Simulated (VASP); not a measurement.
# Gap, carriers and strain in Be2Ge (Fm-3m), part 2 of 3

Wanted: where the band edges of Be2Ge lie, how heavy the carriers are and how strain moves the gap. The cell is generated by rule, not measured, and may not be a known phase.

VASP 6.6.1, plane waves and PAW; the level of theory is named at each step.

So far. Step 3 (Bands on a dense mesh): At 7.6 GPa the cell is away from the equilibrium volume of this level: left free, it would expand.

The structure was built from a prototype and need not be the compound's stable phase.

## Step 4: Bands with spin-orbit coupling

This step: PBEsol, spin-orbit coupling; plane waves and PAW (Ge_d, Be); invented cell (VASP 6.6.1).

Spin-orbit coupling can split and shift the band edges, more so for heavy elements, so the bands are solved again with spinors.

INCAR

```
SYSTEM = Be2Ge
PREC = Accurate
ENCUT = 410
EDIFF = 1E-06
NELM = 100
ISMEAR = 0
SIGMA = 0.02
LREAL = .FALSE.
ALGO = Normal
GGA = PS
LNONCOLLINEAR = .TRUE.
MAGMOM = 0 0 0 0 0 0 0 0 0
NBANDS = 30
GGA_COMPAT = .FALSE.
LASPH = .TRUE.
LSORBIT = .TRUE.
LORBIT = 11
LWAVE = .FALSE.
LCHARG = .FALSE.
KPAR = 4
ISIF = 2
```

POSCAR

```
Be2Ge
1.0
    0.0000000000      2.6046600000      2.6046600000
    2.6046600000      0.0000000000      2.6046600000
    2.6046600000      2.6046600000      0.0000000000
Ge Be
1 2
Direct
    0.0000000000      0.0000000000      0.0000000000
    0.2500000000      0.2500000000      0.2500000000
    0.7500000000      0.7500000000      0.7500000000
```

KPOINTS

```
Automatic mesh
0
Gamma
10 10 10
0 0 0
```

KPOINTS_OPT

```
Line mode
16
Line-mode
Reciprocal
  0.00000000   0.00000000   0.00000000 GAMMA
  0.50000000   0.00000000   0.50000000 X

  0.50000000   0.00000000   0.50000000 X
  0.50000000   0.25000000   0.75000000 W

  0.50000000   0.25000000   0.75000000 W
  0.37500000   0.37500000   0.75000000 K

  0.37500000   0.37500000   0.75000000 K
  0.00000000   0.00000000   0.00000000 GAMMA

  0.00000000   0.00000000   0.00000000 GAMMA
  0.50000000   0.50000000   0.50000000 L

  0.50000000   0.50000000   0.50000000 L
  0.62500000   0.25000000   0.62500000 U

  0.62500000   0.25000000   0.62500000 U
  0.50000000   0.25000000   0.75000000 W

  0.50000000   0.25000000   0.75000000 W
  0.50000000   0.50000000   0.50000000 L

  0.50000000   0.50000000   0.50000000 L
  0.37500000   0.37500000   0.75000000 K

  0.62500000   0.25000000   0.62500000 U
  0.50000000   0.00000000   0.50000000 X
```

The projector-augmented-wave data sets are Ge_d and Be (PBE family, release 64).

The run is started by

```console
$ mpirun -np 4 vasp_ncl
```

Log:

```text
[... set-up lines as in an earlier step ...]
 entering main loop
       N       E                     dE             d eps       ncg     rms          rms(c)
DAV:   1     0.127437011874E+03    0.12744E+03   -0.72306E+03  3536   0.240E+03
DAV:   2     0.922769158819E+01   -0.11821E+03   -0.11220E+03  2828   0.622E+02
DAV:   3    -0.116192718331E+02   -0.20847E+02   -0.20504E+02  3418   0.134E+02
DAV:   4    -0.123955742967E+02   -0.77630E+00   -0.77493E+00  3422   0.306E+01
DAV:   5    -0.124078650458E+02   -0.12291E-01   -0.12290E-01  3430   0.447E+00    0.353E+00
DAV:   6    -0.122836599856E+02    0.12421E+00   -0.39539E-02  4000   0.326E+00    0.196E+00
DAV:   7    -0.122258059425E+02    0.57854E-01   -0.47055E-02  3578   0.280E+00    0.311E-01
DAV:   8    -0.122257050808E+02    0.10086E-03   -0.26284E-03  3396   0.738E-01    0.169E-01
DAV:   9    -0.122256489061E+02    0.56175E-04   -0.29149E-04  3818   0.285E-01    0.501E-02
DAV:  10    -0.122256685326E+02   -0.19626E-04   -0.57153E-05  3348   0.578E-02    0.162E-02
DAV:  11    -0.122256693624E+02   -0.82976E-06   -0.31829E-06  3010   0.204E-02
   1 F= -.12225669E+02 E0= -.12225520E+02  d E =-.299658E-03  mag=    -0.0000    -0.0000     0.0000
 Start KPOINTS_OPT (optional k-point list driver)
k-point batch [1-47\160]
       N       E                     dE             ncg
DAV:   1    -0.136761492479E+04   -0.24976E+05     3538
DAV:   2    -0.686195781021E+04   -0.54943E+04     2836
DAV:   3    -0.782499558991E+04   -0.96304E+03     3458
DAV:   4    -0.786042286001E+04   -0.35427E+02     3462
DAV:   5    -0.786098913705E+04   -0.56628E+00     3496
DAV:   6    -0.786100188352E+04   -0.12746E-01     3584
DAV:   7    -0.786100234740E+04   -0.46387E-03     3576
DAV:   8    -0.786100236702E+04   -0.19621E-04     3494
DAV:   9    -0.786100236781E+04   -0.79413E-06     2216
[...]
k-point batch [142-160\160]
       N       E                     dE             ncg
DAV:   1     0.147612897573E+05   -0.12405E+05     1432
DAV:   2     0.125216201394E+05   -0.22397E+04     1140
DAV:   3     0.121413205673E+05   -0.38030E+03     1404
DAV:   4     0.121273851236E+05   -0.13935E+02     1422
DAV:   5     0.121271626546E+05   -0.22247E+00     1564
DAV:   6     0.121271578884E+05   -0.47662E-02     1440
DAV:   7     0.121271577229E+05   -0.16548E-03     1550
DAV:   8     0.121271577166E+05   -0.63386E-05     1390
DAV:   9     0.121271577163E+05   -0.24324E-06     1024
```

The job ended after 19 s (4 MPI ranks of Intel Xeon 6975P-C (Granite Rapids), shared host; peak memory 1 GiB; 74 s of CPU time).

OUTCAR, selected parts (step 4):

```text
The static configuration has the point symmetry O_h .

 Found     47 irreducible k-points:

   k-points           NKPTS =     47   k-points in BZ     NKDIM =     47   number of bands    NBANDS=     30

   NELECT =      18.0000    total number of electrons

 E-fermi :   7.4514

 k-point     1 :       0.0000    0.0000    0.0000
  band No.  band energies     occupation
    ...
      8     -17.3162      1.00000
      9     -17.3162      1.00000
     10     -17.3162      1.00000
     11      -6.1173      1.00000
     12      -6.1173      1.00000
     13       7.7242      0.00000
     14       7.7242      0.00000
     15       7.9501      0.00000
     16       7.9501      0.00000
     17       7.9501      0.00000
    ...

 k-point     2 :       0.1000    0.0000    0.0000
  band No.  band energies     occupation
    ...
     14       5.7917      1.00000
     15       6.9989      1.00000
     16       6.9989      1.00000
     17       7.0958      1.00000
     18       7.0958      1.00000
     19       8.8218      0.00000
     20       8.8218      0.00000
     21       8.9008      0.00000
     22       8.9008      0.00000
     23       9.3260      0.00000
    ...

  Total        1.6588793      1.6588793      1.6588793      0.0000000      0.0000000      0.0000000
  in kB       75.2042270     75.2042270     75.2042270      0.0000000      0.0000000      0.0000000
  external PRESSURE =      75.2042270 kB  Pullay stress =       0.0000000 kB

 POSITION                                       TOTAL-FORCE (eV/Angst)
 -----------------------------------------------------------------------------------
      0.00000      0.00000      0.00000        -0.000000     -0.000000     -0.000000
      1.30233      1.30233      1.30233        -0.000000     -0.000000      0.000000
      3.90699      3.90699      3.90699         0.000000      0.000000      0.000000
 -----------------------------------------------------------------------------------
    total drift:                               -0.000000      0.000000      0.000000

  FREE ENERGIE OF THE ION-ELECTRON SYSTEM (eV)
  ---------------------------------------------------
  free  energy   TOTEN  =       -12.2256693624 eV

  energy  without entropy=      -12.2253697048  energy(sigma->0) =      -12.22551953

 Spin-Orbit-Coupling matrix elements
 Ion:    1  E_soc:     -0.0187751
 Ion:    2  E_soc:     -0.0000031
 Ion:    3  E_soc:     -0.0000031

 total charge
# of ion       s       p       d       tot
------------------------------------------
    1        1.090   1.658  10.013  12.762
    2        0.379   0.650   0.000   1.029
    3        0.379   0.650   0.000   1.029
--------------------------------------------------
tot          1.847   2.959  10.013  14.820

 magnetization (x)
# of ion       s       p       d       tot
------------------------------------------
    1        0.000   0.000  -0.000   0.000
    2        0.000   0.000   0.000   0.000
    3        0.000   0.000   0.000   0.000
--------------------------------------------------
tot          0.000   0.000  -0.000   0.000

 magnetization (y)
# of ion       s       p       d       tot
------------------------------------------
    1       -0.000  -0.000   0.000  -0.000
    2        0.000   0.000   0.000   0.000
    3        0.000   0.000   0.000   0.000
--------------------------------------------------
tot         -0.000  -0.000   0.000  -0.000

 magnetization (z)
# of ion       s       p       d       tot
------------------------------------------
    1        0.000  -0.000  -0.000   0.000
    2       -0.000   0.000   0.000  -0.000
    3       -0.000   0.000   0.000  -0.000
--------------------------------------------------
tot         -0.000  -0.000  -0.000  -0.000

[... 7 parts as in an earlier step ...]

[... 5 further parts left out ...]
```

LASPH is on here and off in scalar runs of this session, so a comparison with those holds both changes.

This step gave:

```yaml
bands: 30
irreducible_k_points: 47
free_energy_toten: -12.23 eV
energy_at_zero_smearing: -12.23 eV
fermi_energy: 7.451 eV
pressure: 7.520 GPa
```

The spin moment in the PAW sphere vanishes on all atoms.

On-site spin-orbit energy by atom:

```csv
atom,on-site spin-orbit energy (eV)
Ge1,-0.0188
Be2,0.0000
Be3,0.0000
```

Electronic bands along the path, in eV, zero at the Fermi level; # counts the bands kept:

```csv
point,#3,#4,#5,#6,#7,#8,#9,#10
Γ,0.50,0.50,0.50,0.50,0.51,0.51,0.55,0.55
0.47 of the way,-3.09,-3.09,-3.04,-3.04,0.25,0.25,1.90,1.90
X,-4.70,-4.70,-4.62,-4.62,-0.23,-0.23,0.01,0.01
0.47 of the way,-5.28,-5.28,-5.19,-5.19,0.98,0.98,1.12,1.12
W,-6.25,-6.25,-5.83,-5.83,3.53,3.53,3.54,3.54
0.47 of the way,-6.42,-6.42,-4.94,-4.94,1.64,1.64,3.75,3.75
K,-6.57,-6.57,-4.03,-4.03,0.32,0.32,3.58,3.58
0.47 of the way,-4.34,-4.34,-1.41,-1.41,1.96,1.96,2.09,2.09
Γ,0.50,0.50,0.50,0.50,0.51,0.51,0.55,0.55
0.47 of the way,-1.34,-1.34,-1.23,-1.23,1.96,1.96,1.99,1.99
L,-2.01,-2.01,-1.88,-1.88,1.29,1.29,1.31,1.31
0.53 of the way,-4.47,-4.47,-3.09,-3.09,0.91,0.91,3.38,3.38
U,-6.57,-6.57,-4.03,-4.03,0.32,0.32,3.58,3.58
0.47 of the way,-6.45,-6.45,-4.77,-4.77,1.38,1.38,3.71,3.71
W,-6.25,-6.25,-5.83,-5.83,3.53,3.53,3.54,3.54
0.47 of the way,-4.70,-4.70,-3.80,-3.80,2.12,2.12,2.37,2.37
L,-2.01,-2.01,-1.88,-1.88,1.29,1.29,1.31,1.31
0.47 of the way,-4.06,-4.06,-2.91,-2.91,1.01,1.01,2.99,2.99
K,-6.57,-6.57,-4.03,-4.03,0.32,0.32,3.58,3.58
jump to U,-6.57,-6.57,-4.03,-4.03,0.32,0.32,3.58,3.58
0.47 of the way,-5.53,-5.53,-4.48,-4.48,0.02,0.02,1.22,1.22
X,-4.70,-4.70,-4.62,-4.62,-0.23,-0.23,0.01,0.01
```

Of the projections kept (Ge, Be), the largest for each band there; the rest of the weight can lie on other orbitals:

```csv
point,#3,#4,#5,#6,#7,#8,#9,#10
Γ,Be 0.79,Be 0.79,Be 0.79,Be 0.79,Be 0.79,Be 0.79,Ge 0.85,Ge 0.85
X,Ge 0.50,Ge 0.50,Be 0.51,Be 0.51,Ge 0.70,Ge 0.70,Be 0.78,Be 0.78
W,Be 0.55,Be 0.55,Be 0.54,Be 0.54,Be 0.77,Be 0.77,Be 0.77,Be 0.77
K,Be 0.55,Be 0.55,Ge 0.51,Ge 0.51,Be 0.65,Be 0.65,Be 0.57,Be 0.57
Γ,Be 0.79,Be 0.79,Be 0.79,Be 0.79,Be 0.79,Be 0.79,Ge 0.85,Ge 0.85
L,Ge 0.61,Ge 0.61,Ge 0.60,Ge 0.60,Be 0.76,Be 0.76,Be 0.77,Be 0.77
```

## Step 5: Orbitals for bands with HSE06

This step: PBE; plane waves and PAW (Ge_d, Be); invented cell (VASP 6.6.1).

The hybrid starts from PBE orbitals, which saves many expensive cycles.

INCAR

```
SYSTEM = Be2Ge
PREC = Accurate
ENCUT = 410
EDIFF = 1E-05
NELM = 100
ISMEAR = 0
SIGMA = 0.02
LREAL = .FALSE.
ALGO = Normal
GGA = PE
NBANDS = 15
LORBIT = 11
LWAVE = .TRUE.
LCHARG = .FALSE.
KPAR = 4
```

POSCAR is that of step 4.

KPOINTS

```
Automatic mesh
0
Gamma
6 6 6
0 0 0
```

The run is started by

```console
$ mpirun -np 4 vasp_std
```

Log:

```text
[banner, memory and clock lines left out]
running    4 mpi-ranks, on    1 nodes
 distrk:  each k-point on    1 cores,    4 groups
 distr:  one band on    1 cores,    1 groups

 POSCAR found type information on POSCAR GeBe
 POSCAR found :  2 types and       3 ions
 LDA part: xc-table for (Slater+PW92), standard interpolation
 POSCAR, INCAR and KPOINTS ok, starting setup
 FFT: planning ... GRIDC
 FFT: planning ... GRID_SOFT
 FFT: planning ... GRID
 WAVECAR not read
 entering main loop
       N       E                     dE             d eps       ncg     rms          rms(c)
DAV:   1     0.781146340838E+02    0.78115E+02   -0.78445E+03   516   0.240E+03
DAV:   2    -0.248841124014E+01   -0.80603E+02   -0.77112E+02   536   0.409E+02
DAV:   3    -0.111441796397E+02   -0.86558E+01   -0.86308E+01   627   0.885E+01
DAV:   4    -0.113137288416E+02   -0.16955E+00   -0.16954E+00   571   0.142E+01
DAV:   5    -0.113160099456E+02   -0.22811E-02   -0.22811E-02   627   0.187E+00    0.343E+00
DAV:   6    -0.112200286309E+02    0.95981E-01   -0.40021E-02   614   0.288E+00    0.198E+00
DAV:   7    -0.111746545402E+02    0.45374E-01   -0.32110E-02   578   0.237E+00    0.169E-01
DAV:   8    -0.111749107898E+02   -0.25625E-03   -0.14528E-03   614   0.531E-01    0.111E-01
DAV:   9    -0.111751216262E+02   -0.21084E-03   -0.23041E-04   543   0.200E-01    0.211E-02
DAV:  10    -0.111751438950E+02   -0.22269E-04   -0.26851E-05   612   0.522E-02    0.558E-03
DAV:  11    -0.111751457501E+02   -0.18551E-05   -0.36278E-06   443   0.182E-02
   1 F= -.11175146E+02 E0= -.11175146E+02  d E =-.309442E-06
 writing wavefunctions
```

It took 1.4 s on 4 MPI ranks; peak memory 0.49 GiB; 3.6 s of CPU time.

OUTCAR, selected parts (step 5):

```text
   k-points           NKPTS =     16   k-points in BZ     NKDIM =     16   number of bands    NBANDS=     15

   NELECT =      18.0000    total number of electrons

 E-fermi :   7.4321

 k-point     1 :       0.0000    0.0000    0.0000
  band No.  band energies     occupation
    ...
      2     -17.5683      2.00000
      3     -17.5683      2.00000
      4     -17.5075      2.00000
      5     -17.5075      2.00000
      6      -6.0282      2.00000
      7       8.0046      0.00000
      8       8.0046      0.00000
      9       8.0046      0.00000
     10       8.0052      0.00000
     11       8.0052      0.00000
    ...

  Total        2.1512679      2.1512679      2.1512679      0.0000000      0.0000000      0.0000000
  in kB       97.5263460     97.5263460     97.5263460      0.0000000      0.0000000      0.0000000
  external PRESSURE =      97.5263460 kB  Pullay stress =       0.0000000 kB

 POSITION                                       TOTAL-FORCE (eV/Angst)
 -----------------------------------------------------------------------------------
      0.00000      0.00000      0.00000         0.000000     -0.000000     -0.000000
      1.30233      1.30233      1.30233         0.000000     -0.000000      0.000000
      3.90699      3.90699      3.90699        -0.000000      0.000000     -0.000000
 -----------------------------------------------------------------------------------
    total drift:                               -0.000000      0.000000      0.000000

  FREE ENERGIE OF THE ION-ELECTRON SYSTEM (eV)
  ---------------------------------------------------
  free  energy   TOTEN  =       -11.1751457501 eV

  energy  without entropy=      -11.1751454407  energy(sigma->0) =      -11.17514560

[... 6 parts as in an earlier step ...]

[... 10 further parts left out ...]
```

The k-mesh is coarse for a metal.

This step gave:

- bands: 15
- irreducible k-points: 16
- free energy (TOTEN): -11.18 eV
- Fermi energy: 7.432 eV
- pressure: 9.753 GPa

The run ends at a pressure of 9.75 GPa.

(Part 2 of 3 ends here.)

[Lines on the potential files, build, host, timing and source positions are cut from VASP's logs without a mark.]

[Logs are printed without paths, hosts, clocks, repeated set-up lines and the standing remarks that a program may print on its own settings, such as how far it seeks lower states.]

[Hosts, paths, dates, database ids (printed as entryN), source tags and the programs' standing remarks are cut or masked in the printed files.]

[In band tables of VASP the shares of atoms and orbitals are scaled to a sum of 1 inside the atoms' spheres.]
